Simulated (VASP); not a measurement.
# SmS (P-6m2) in VASP: single point with PBEsol

Aim: the single point of SmS with PBEsol.

Everything below comes from runs of VASP 6.6.1. Logs are shortened: lines on timing, memory, paths and dates and some standing lists are left out, and cuts for length are marked.

## 1. The cell of the first run

It takes space group P-6m2 (No. 187, hexagonal). The conventional cell has a = 4.021 Å, b = 4.021 Å, c = 3.925 Å, α = 90.00°, β = 90.00°, γ = 120.00°. Within 4.1 Å of Sm (site symmetry -6m2) lie 6 S at 3.04 Å and 8 Sm at 3.92 to 4.02 Å. Within 4.1 Å of S (site symmetry -6m2) lie 6 Sm at 3.04 Å and 8 S at 3.92 to 4.02 Å.

## 2. Single point, PBEsol, collinear spin, ferromagnetic start

File INCAR:

```
PREC = Accurate
ENCUT = 600
EDIFF = 1E-6
ISMEAR = 0
SIGMA = 0.05
LREAL = False
LASPH = True
NELM = 200
ALGO = Normal
ISIF = 2
LWAVE = False
LCHARG = False
ISPIN = 2
MAGMOM = 2 0
LORBIT = 11
NUPDOWN = 2.0
LMAXMIX = 6
GGA = PS
NBANDS = 22
GGA_COMPAT = False
```

File KPOINTS:

```
Automatic mesh
0
Gamma
  6 6 5
```

File POSCAR:

```
SmS
1.0
    4.0214562600      0.0000000000      0.0000000000
   -2.0107281300      3.4826832800      0.0000000000
    0.0000000000      0.0000000000      3.9247420700
Sm S
1 1
Direct
    0.0000000000      0.0000000000      0.0000000000
    0.6666666667      0.3333333333      0.5000000000
```

Potentials or basis: VASP PAW PBE potentials, release 64 (Sm, S).

Command:

```console
$ cat potpaw_PBE.64/Sm/POTCAR potpaw_PBE.64/S/POTCAR > POTCAR
$ mpirun -np 1 vasp_std > vasp.out
```

OUTCAR:

```text
PREC = Accurate
   ENCUT = 600
   EDIFF = 1E-6
   ISMEAR = 0
   LREAL = False
   LASPH = True
   NELM = 200
   ISIF = 2
   ISPIN = 2
   LORBIT = 11
   NUPDOWN = 2.0
   GGA = PS

 ion  position               nearest neighbor table
   1  0.000  0.000  0.000-   2 3.04   2 3.04   2 3.04   2 3.04   2 3.04   2 3.04
   2  0.667  0.333  0.500-   1 3.04   1 3.04   1 3.04   1 3.04   1 3.04   1 3.04

  LATTYP: Found a hexagonal cell.
 ALAT       =     4.0214562600
 C/A-ratio  =     0.9759504558

  Lattice vectors:

 A1 = (   4.0214562600,   0.0000000000,   0.0000000000)
 A2 = (  -2.0107281300,   3.4826832800,   0.0000000000)
 A3 = (   0.0000000000,   0.0000000000,   3.9247420700)

Analysis of symmetry for initial positions (statically):
=====================================================================
 Subroutine PRICEL returns:
 Original cell was already a primitive cell.

 Routine SETGRP: Setting up the symmetry group for a
 hexagonal supercell.

 Subroutine GETGRP returns: Found 12 space group operations
 (whereof 12 operations were pure point group operations)
 out of a pool of 24 trial point group operations.

The static configuration has the point symmetry D_3h.

Analysis of symmetry for dynamics (positions and initial velocities):
=====================================================================
 Subroutine PRICEL returns:
 Original cell was already a primitive cell.

 Routine SETGRP: Setting up the symmetry group for a
 hexagonal supercell.

 Subroutine GETGRP returns: Found 12 space group operations
 (whereof 12 operations were pure point group operations)
 out of a pool of 24 trial point group operations.

The dynamic configuration has the point symmetry D_3h.

Analysis of structural, dynamic, and magnetic symmetry:
=====================================================================
 Subroutine PRICEL returns:
 Original cell was already a primitive cell.

 Routine SETGRP: Setting up the symmetry group for a
 hexagonal supercell.

 Subroutine GETGRP returns: Found 12 space group operations
 (whereof 12 operations were pure point group operations)
 out of a pool of 24 trial point group operations.

The overall configuration has the point symmetry D_3h.

 Subroutine INISYM returns: Found 12 space group operations
 (whereof 12 operations are pure point group operations),
 and found     1 'primitive' translations

----------------------------------------------------------------------------------------

                                     Primitive cell

  volume of cell :      54.9678

  direct lattice vectors                    reciprocal lattice vectors
     4.021456260  0.000000000  0.000000000     0.248666139  0.143567462  0.000000000
    -2.010728130  3.482683280  0.000000000     0.000000000  0.287134924  0.000000000
     0.000000000  0.000000000  3.924742070     0.000000000  0.000000000  0.254793814

  length of vectors
     4.021456260  4.021456259  3.924742070     0.287134924  0.287134924  0.254793814

  position of ions in fractional coordinates (direct lattice)
     0.000000000  0.000000000  0.000000000
     0.666666667  0.333333333  0.500000000

  ion indices of the primitive-cell ions
   primitive index   ion index
                 1           1
                 2           2

----------------------------------------------------------------------------------------

 KPOINTS: Automatic mesh

Automatic generation of k-mesh.
 Grid dimensions read from file:
 generate k-points for:    6    6    5

 Generating k-lattice:

  Cartesian coordinates                     Fractional coordinates (reciprocal lattice)
     0.041444356  0.023927910  0.000000000     0.166666667  0.000000000  0.000000000
     0.000000000  0.047855821  0.000000000     0.000000000  0.166666667  0.000000000
     0.000000000  0.000000000  0.050958763     0.000000000  0.000000000  0.200000000

  Length of vectors
     0.047855821  0.047855821  0.050958763

  Shift w.r.t. Gamma in fractional coordinates (k-lattice)
     0.000000000  0.000000000  0.000000000

 Subroutine IBZKPT returns following result:
 ===========================================

 Found     21 irreducible k-points:

 Following reciprocal coordinates:
            Coordinates               Weight
  0.000000  0.000000  0.000000      1.000000
  0.166667  0.000000  0.000000      6.000000
  0.333333  0.000000  0.000000      6.000000
  0.500000 -0.000000  0.000000      3.000000
  0.166667  0.166667  0.000000      6.000000
  0.333333  0.166667  0.000000     12.000000
[... 13 lines left out ...]
  0.333333  0.166667  0.400000     24.000000
  0.333333  0.333333  0.400000      4.000000
   k-points           NKPTS =     21   k-points in BZ     NKDIM =     21   number of bands    NBANDS=     22
   number of dos      NEDOS =    301   number of ions     NIONS =      2
   total plane-waves  NPLWV =  32768
   dimension x,y,z NGX =    32 NGY =   32 NGZ =   32
   dimension x,y,z NGXF=    64 NGYF=   64 NGZF=   64
   ions per type =               1   1
   NGX,Y,Z   is equivalent  to a cutoff of  13.23, 13.23, 13.55 a.u.
   NGXF,Y,Z  is equivalent  to a cutoff of  26.46, 26.46, 27.11 a.u.
 SYSTEM =  unknown system
   PREC   = accura    normal or accurate (medium, high low for compatibility)
   ISTART =      0    job   : 0-new  1-cont  2-samecut
   ICHARG =      2    charge: 1-file 2-atom 10-const
   ISPIN  =      2    spin polarized calculation?
   LNONCOLLINEAR =      F non collinear calculations
   LSORBIT =      F    spin-orbit coupling
   LASPH  =      T    aspherical Exc in radial PAW
   ENCUT  =  600.0 eV  44.10 Ry    6.64 a.u.   8.03  8.03  7.84*2*pi/ulx,y,z
   NELM   =    200;   NELMIN=  2; NELMDL= -5     # of ELM steps
   EDIFF  = 0.1E-05   stopping-criterion for ELM
   LREAL  =      F    real-space projection
   EDIFFG = 0.1E-04   stopping-criterion for IOM
   NSW    =      0    number of steps for IOM
   IBRION =     -1    ionic relax: 0-MD 1-quasi-New 2-CG
   NFREE  =      0    steps in history (QN), initial steepest desc. (CG)
   ISIF   =      2    stress and relaxation
   ISYM   =      2    0-nonsym 1-usesym 2-fastsym
   POTIM  = 0.5000    time-step for ionic-motion
   TEBEG  =    0.0;   TEEND  =   0.0 temperature during run
   PSTRESS=    0.0 pullay stress
   NELECT =      22.0000    total number of electrons
   NUPDOWN=       2.0000    fix difference up-down
   EMIN   =  10.00;   EMAX   =-10.00  energy-range for DOS
   EFERMI =   0.00;   METHOD = LEGACY
   ISMEAR =     0;   SIGMA  =   0.05  broadening in eV -4-tet -1-fermi 0-gaus
   EFERMI_NEDOS =   21; number of points for ismear=-14 and -15
   IALGO  =     38    algorithm
   IMIX   =      4    mixing-type and parameters
     AMIX     =   0.40;   BMIX     =  1.00
     AMIX_MAG =   1.60;   BMIX_MAG =  1.00
  volume/ion in A,a.u.               =      27.48       185.47
  Fermi-wavevector in a.u.,A,eV,Ry     =   1.206460  2.279879 19.803900  1.455546
  Thomas-Fermi vector in A             =   2.342127
   LORBIT       =     11    0 simple, 1 ext, 2 COOP (PROOUT), +10 PAW based schemes
   GGA     = PS    functional components
   LHFCALC =     F    Hartree Fock is set to
   AEXX    =    0.0000 exact exchange contribution
   IVDW    =     0    specifies the selected vdW correction
   LEPSILON=     F    determine dielectric tensor
   LRPA    =     F    only Hartree local field effects (RPA)
 spin polarized calculation
 Gauss-broadening in eV      SIGMA  =   0.05
  energy-cutoff  :      600.00
  volume of cell :       54.97
 maximum number of plane-waves:      1844
   NGX = 17   NGY = 17   NGZ = 15

 number of electron      22.0000001 magnetization       1.9999997

 Free energy of the ion-electron system (eV)
  ---------------------------------------------------
  ext. energy  EPLUGINS =         0.00000000
  ---------------------------------------------------
  free energy    TOTEN  =       -14.43319102 eV

  energy without entropy =      -14.41238224  energy(sigma->0) =      -14.42278663

 E-fermi :   4.4125     XC(G=0):  -9.7599

 val. band max:        4.4085354445   @ k =   0.1667   0.0000   0.0000
 cond. band min:       3.3228782001   @ k =   0.3333   0.3333   0.4000
 fundamental gap:     -1.0856572444
 Fermi energy:         3.3111075526

 spin component 1

 k-point     1 :       0.0000    0.0000    0.0000
  band No.  band energies     occupation
      1     -36.3415      1.00000
      2     -16.0615      1.00000
      3     -15.6971      1.00000
      4     -15.6971      1.00000
      5      -9.2211      1.00000
      6       1.2497      1.00000
[... 14 lines left out ...]
     21       7.7817      0.00000
     22      11.6023      0.00000

 k-point     2 :       0.1667    0.0000    0.0000
  band No.  band energies     occupation
      1     -36.3370      1.00000
      2     -16.0499      1.00000
      3     -15.7931      1.00000
      4     -15.7161      1.00000
      5      -9.0583      1.00000
      6       0.5405      1.00000
[... 14 lines left out ...]
     21       7.9893      0.00000
     22      11.3559      0.00000

 k-point     3 :       0.3333    0.0000    0.0000
  band No.  band energies     occupation
      1     -36.3278      1.00000
      2     -16.0267      1.00000
      3     -15.9751      1.00000
      4     -15.7537      1.00000
      5      -8.7309      1.00000
      6      -0.4117      1.00000
[... 14 lines left out ...]
     21       8.2562      0.00000
     22      11.7221      0.00000
[... 401 lines left out ...]
 k-point    20 :       0.3333    0.1667    0.4000
  band No.  band energies     occupation
      1     -36.3118      1.00000
      2     -16.2606      1.00000
      3     -15.9392      1.00000
      4     -15.7802      1.00000
      5      -8.6227      1.00000
      6      -0.2455      1.00000
[... 14 lines left out ...]
     21       9.6856      0.00000
     22      11.2352      0.00000

 k-point    21 :       0.3333    0.3333    0.4000
  band No.  band energies     occupation
      1     -36.3096      1.00000
      2     -16.2455      1.00000
      3     -15.9042      1.00000
      4     -15.8632      1.00000
      5      -8.6268      1.00000
      6      -0.3821      1.00000
[... 14 lines left out ...]
     21       9.2644      0.00000
     22      11.0763      0.00000
 Fermi energy:         4.4125037808

 spin component 2

 k-point     1 :       0.0000    0.0000    0.0000
  band No.  band energies     occupation
      1     -35.3129      1.00000
      2     -15.2405      1.00000
      3     -15.2405      1.00000
      4     -14.8770      1.00000
      5      -9.2656      1.00000
      6       1.2122      1.00000
[... 14 lines left out ...]
     21       7.9857      0.00000
     22      11.3879      0.00000

 k-point     2 :       0.1667    0.0000    0.0000
  band No.  band energies     occupation
      1     -35.3074      1.00000
      2     -15.3519      1.00000
      3     -15.2619      1.00000
      4     -14.8621      1.00000
      5      -9.0928      1.00000
      6       0.4493      1.00000
[... 14 lines left out ...]
     21       8.1686      0.00000
     22      11.3130      0.00000

 k-point     3 :       0.3333    0.0000    0.0000
  band No.  band energies     occupation
      1     -35.2965      1.00000
      2     -15.5609      1.00000
      3     -15.3042      1.00000
      4     -14.8322      1.00000
      5      -8.7504      1.00000
      6      -0.5087      1.00000
[... 14 lines left out ...]
     21       8.2690      0.00000
     22      11.6210      0.00000
[... 401 lines left out ...]
 k-point    20 :       0.3333    0.1667    0.4000
  band No.  band energies     occupation
      1     -35.2783      1.00000
      2     -15.5187      1.00000
      3     -15.3368      1.00000
      4     -15.1104      1.00000
      5      -8.6461      1.00000
      6      -0.3040      1.00000
[... 14 lines left out ...]
     21       9.7417      0.00000
     22      11.1471      0.00000

 k-point    21 :       0.3333    0.3333    0.4000
  band No.  band energies     occupation
      1     -35.2757      1.00000
      2     -15.4734      1.00000
      3     -15.4365      1.00000
      4     -15.0890      1.00000
      5      -8.6595      1.00000
      6      -0.4473      1.00000
[... 14 lines left out ...]
     21       9.3520      0.00000
     22      11.0102      0.00000

------------------------ aborting loop because EDIFF is reached ----------------------------------------

  FORCE on cell =-STRESS in cart. coord.  units (eV):
  Direction    XX          YY          ZZ          XY          YZ          ZX
  --------------------------------------------------------------------------------------
  -------------------------------------------------------------------------------------
  Total       -2.5621767     -2.5621767     -4.3094296      0.0000000     -0.0000000      0.0000000
  in kB      -74.6811860    -74.6811859   -125.6093376      0.0000000     -0.0000000      0.0000000
  external PRESSURE =     -91.6572365 kB  Pullay stress =       0.0000000 kB

 VOLUME and BASIS-vectors are now :
 -----------------------------------------------------------------------------
  energy-cutoff  :      600.00
  volume of cell :       54.97
      direct lattice vectors                 reciprocal lattice vectors
     4.021456260  0.000000000  0.000000000     0.248666139  0.143567462  0.000000000
    -2.010728130  3.482683280  0.000000000     0.000000000  0.287134924  0.000000000
     0.000000000  0.000000000  3.924742070     0.000000000  0.000000000  0.254793814

 POSITION                                       TOTAL-FORCE (eV/Angst)
 -----------------------------------------------------------------------------------
      0.00000      0.00000      0.00000         0.000000      0.000000      0.000000
      2.01073      1.16089      1.96237        -0.000000      0.000000      0.000000
 -----------------------------------------------------------------------------------
    total drift:                               -0.000000      0.000000      0.000000

  FREE ENERGIE OF THE ION-ELECTRON SYSTEM (eV)
  ---------------------------------------------------
  free  energy   TOTEN  =       -14.4331910216 eV

  energy  without entropy=      -14.4123822449  energy(sigma->0) =      -14.42278663

 total charge

# of ion       s       p       d       f       tot
--------------------------------------------------
    1        2.007   5.589   0.394   5.396  13.386
    2        1.314   2.363   0.000   0.000   3.677
--------------------------------------------------
tot          3.321   7.951   0.394   5.396  17.062

 magnetization (x)

# of ion       s       p       d       f       tot
--------------------------------------------------
    1       -0.012  -0.039  -0.111   2.442   2.281
    2       -0.003  -0.010   0.000   0.000  -0.013
--------------------------------------------------
tot         -0.014  -0.049  -0.111   2.442   2.268
```

Wall time 3.8 min (1 thread of Intel Xeon 8481C, shared host); peak memory 0.24 GiB.

What came out:

```yaml
Free_energy: -14.4332 eV
Pressure: -9.2 GPa
Net_moment: 2.00 μB per cell
Site_moments: Sm +2.28; S -0.01 μB
Valence_electrons_inside_the_program's_atomic_spheres: Sm 13.39; S 3.68
```

Caveat: the magnetic or orbital state may not be the lowest; the stress differs along the axes, from -13 to -7 GPa; the PAW data sets were made with another functional, which shifts forces and pressure a little; spin-orbit coupling is left out, which moves the levels of the heavy elements; the total moment is fixed, so each spin has its own Fermi level and the state may be an excited one; semilocal functionals describe open f shells poorly, which spoils levels, moments and volumes.
